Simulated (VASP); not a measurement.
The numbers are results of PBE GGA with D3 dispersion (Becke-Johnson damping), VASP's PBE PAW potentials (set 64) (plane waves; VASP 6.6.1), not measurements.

VASP ran on this input.

### KPOINTS
```
kpoints
0
G
5 5 1
0 0 0
```

File POSCAR:
```
Ir slab of WS2/Ir
1
    5.4559600000     0.0000000000     0.0000000000
   -2.7279800000     4.7250000000     0.0000000000
    0.0000000000     0.0000000000    21.6510750000
Ir
16
Direct
  0.0000000000   1.0000000000   0.3483472229
  0.3333330000   0.1666670000   0.4492903046
  0.1666670000   0.3333330000   0.5507096954
  0.0000000000   0.0000000000   0.6516527771
  0.0000000000   0.5000000000   0.3483472229
  0.3333330000   0.6666670000   0.4492903046
  0.1666670000   0.8333330000   0.5507096954
  0.0000000000   0.5000000000   0.6516527771
  0.5000000000   1.0000000000   0.3483472229
  0.8333330000   0.1666670000   0.4492903046
  0.6666670000   0.3333330000   0.5507096954
  0.5000000000   0.0000000000   0.6516527771
  0.5000000000   0.5000000000   0.3483472229
  0.8333330000   0.6666670000   0.4492903046
  0.6666670000   0.8333330000   0.5507096954
  0.5000000000   0.5000000000   0.6516527771
```

**INCAR**
```
# general
SYSTEM  = Ir slab of WS2/Ir
PREC    = Normal
ENCUT   = 350   # plane-wave cut-off (eV)
LREAL   = Auto   # projection in real space or not
LASPH   = .TRUE.   # aspherical one-centre terms
SYMPREC = 1E-4

# electronic loop
EDIFF   = 1E-6
NELM    = 100   # most electronic steps
NELMIN  = 4
ALGO    = Normal   # blocked Davidson
LMAXMIX = 6

# smearing
ISMEAR  = 1   # Methfessel-Paxton
SIGMA   = 0.1

# functional
GGA     = PE
IVDW    = 12

# output
LWAVE   = .FALSE.
LCHARG  = .FALSE.
LORBIT  = 11   # lm-projected
LVHAR   = .TRUE.

# other
LDIPOL  = .TRUE.
IDIPOL  = 3
DIPOL   = 0.5 0.5 0.5
```

POTCAR, in this order: Ir (PBE.64 set). Program: vasp_std. Read from the step before: WAVECAR.

Output of the run:

**OSZICAR**
```
       N       E                     dE             d eps       ncg     rms          rms(c)
DAV:   1    -0.134465282727E+03   -0.13447E+03   -0.13306E-04  1354   0.644E-02    0.451E-02
DAV:   2    -0.134465540324E+03   -0.25760E-03   -0.94311E-04  1554   0.248E-01    0.151E-01
DAV:   3    -0.134465241925E+03    0.29840E-03   -0.44329E-04  1592   0.185E-01    0.857E-03
DAV:   4    -0.134465244419E+03   -0.24940E-05   -0.22954E-05  1250   0.196E-02    0.513E-03
DAV:   5    -0.134465244217E+03    0.20154E-06   -0.72205E-07   566   0.727E-03
   1 F= -.14308743E+03 E0= -.14309127E+03  d E =0.115067E-01
```

File OUTCAR:
```
------------------------ aborting loop because EDIFF is reached ----------------------------------------
 Edisp (eV)   -8.62219
  FORCE on cell =-STRESS in cart. coord.  units (eV):
  Direction    XX          YY          ZZ          XY          YZ          ZX
  --------------------------------------------------------------------------------------
  Total     -18.82864   -18.82864    -0.60643     0.00000     0.00000    -0.00000
  in kB     -54.04768   -54.04768    -1.74077     0.00000     0.00000    -0.00000
  external pressure =      -36.61 kB  Pullay stress =        0.00 kB
  volume of cell :      558.15
      direct lattice vectors                 reciprocal lattice vectors
     5.455960000  0.000000000  0.000000000     0.183285801  0.105820106  0.000000000
    -2.727980000  4.725000000  0.000000000     0.000000000  0.211640212  0.000000000
     0.000000000  0.000000000 21.651075000     0.000000000  0.000000000  0.046187083
 POSITION                                       TOTAL-FORCE (eV/Angst)
 -----------------------------------------------------------------------------------
      0.00000      0.00000      7.54209         0.000000      0.000000     -0.000372
      1.36399      0.78750      9.72762         0.000000     -0.000000      0.008989
      0.00000      1.57500     11.92346        -0.000000     -0.000000     -0.008989
      0.00000      0.00000     14.10898         0.000000      0.000000      0.000372
     -1.36399      2.36250      7.54209         0.000000      0.000000     -0.000372
     -0.00000      3.15000      9.72762         0.000000      0.000000      0.008989
     -1.36399      3.93750     11.92346        -0.000000      0.000000     -0.008989
     -1.36399      2.36250     14.10898         0.000000     -0.000000      0.000372
      2.72798      0.00000      7.54209        -0.000000      0.000000     -0.000372
      4.09197      0.78750      9.72762         0.000000     -0.000000      0.008989
      2.72798      1.57500     11.92346        -0.000000     -0.000000     -0.008989
      2.72798      0.00000     14.10898         0.000000     -0.000000      0.000372
      1.36399      2.36250      7.54209         0.000000     -0.000000     -0.000372
      2.72798      3.15000      9.72762         0.000000      0.000000      0.008989
      1.36399      3.93750     11.92346        -0.000000      0.000000     -0.008989
      1.36399      2.36250     14.10898         0.000000     -0.000000      0.000372
 -----------------------------------------------------------------------------------
    total drift:                               -0.000000      0.000000      0.000000
  FREE ENERGIE OF THE ION-ELECTRON SYSTEM (eV)
  ---------------------------------------------------
  free  energy   TOTEN  =      -143.0874322549 eV

  energy  without entropy=     -143.0989389911  energy(sigma->0) =     -143.09126783

 total charge

# of ion       s       p       d       tot
------------------------------------------
    1        0.668   0.570   6.911   8.149
    2        0.670   0.736   6.961   8.367
    3        0.670   0.736   6.961   8.367
    4        0.668   0.570   6.911   8.149
    5        0.668   0.570   6.911   8.149
    6        0.670   0.736   6.961   8.367
    7        0.670   0.736   6.961   8.367
    8        0.668   0.570   6.911   8.149
    9        0.668   0.570   6.911   8.149
   10        0.670   0.736   6.961   8.367
   11        0.670   0.736   6.961   8.367
   12        0.668   0.570   6.911   8.149
   13        0.668   0.570   6.911   8.149
   14        0.670   0.736   6.961   8.367
   15        0.670   0.736   6.961   8.367
   16        0.668   0.570   6.911   8.149
--------------------------------------------------
tot         10.702  10.449 110.975 132.126
```
(Selected blocks of OUTCAR.)

The cell is a four-layer (111) slab of fcc Ir with vacuum, stretched in plane to fit the cell of WS2. Its energy and in-plane stress are therefore those of a strained slab, not of a free Ir surface.
